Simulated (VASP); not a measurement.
OSZICAR of a VASP run on TlBr (CsCl type):

OSZICAR:
```
       N       E                     dE             d eps       ncg     rms          rms(c)
DAV:   1     0.810831900740E+02    0.81083E+02   -0.86630E+03   600   0.999E+02
DAV:   2    -0.261916992778E+01   -0.83702E+02   -0.80541E+02   680   0.213E+02
DAV:   3    -0.579066386639E+01   -0.31715E+01   -0.31652E+01   638   0.376E+01
DAV:   4    -0.580696034537E+01   -0.16296E-01   -0.16296E-01   680   0.340E+00
DAV:   5    -0.580712586601E+01   -0.16552E-03   -0.16552E-03   638   0.319E-01    0.277E+00
DAV:   6    -0.556031252499E+01    0.24681E+00   -0.43035E-01   628   0.363E+00    0.163E+00
DAV:   7    -0.553469786571E+01    0.25615E-01   -0.14021E-01   578   0.182E+00    0.872E-01
DAV:   8    -0.553546169056E+01   -0.76382E-03   -0.16951E-02   608   0.958E-01    0.137E-01
DAV:   9    -0.553527855325E+01    0.18314E-03   -0.13113E-03   658   0.217E-01    0.734E-02
DAV:  10    -0.553541237197E+01   -0.13382E-03   -0.31389E-04   572   0.103E-01    0.197E-02
DAV:  11    -0.553540981089E+01    0.25611E-05   -0.40696E-05   602   0.471E-02    0.573E-03
DAV:  12    -0.553541036625E+01   -0.55536E-06   -0.36022E-06   614   0.116E-02
   1 F= -.55354104E+01 E0= -.55354104E+01  d E =-.202651E-12
```

Which electronic solver shows in the log?

It is blocked Davidson (ALGO = Normal, or the opening steps of other solvers). The INCAR had ALGO = Normal.

Can the final energy be trusted as converged?

The run converged. It stopped with EDIFF = 1E-6, NELM = 100 (PBE GGA, plane waves, VASP's PBE PAW potentials (set 64)).

The compound is TlBr in the CsCl type structure. The cell was not relaxed at this level.
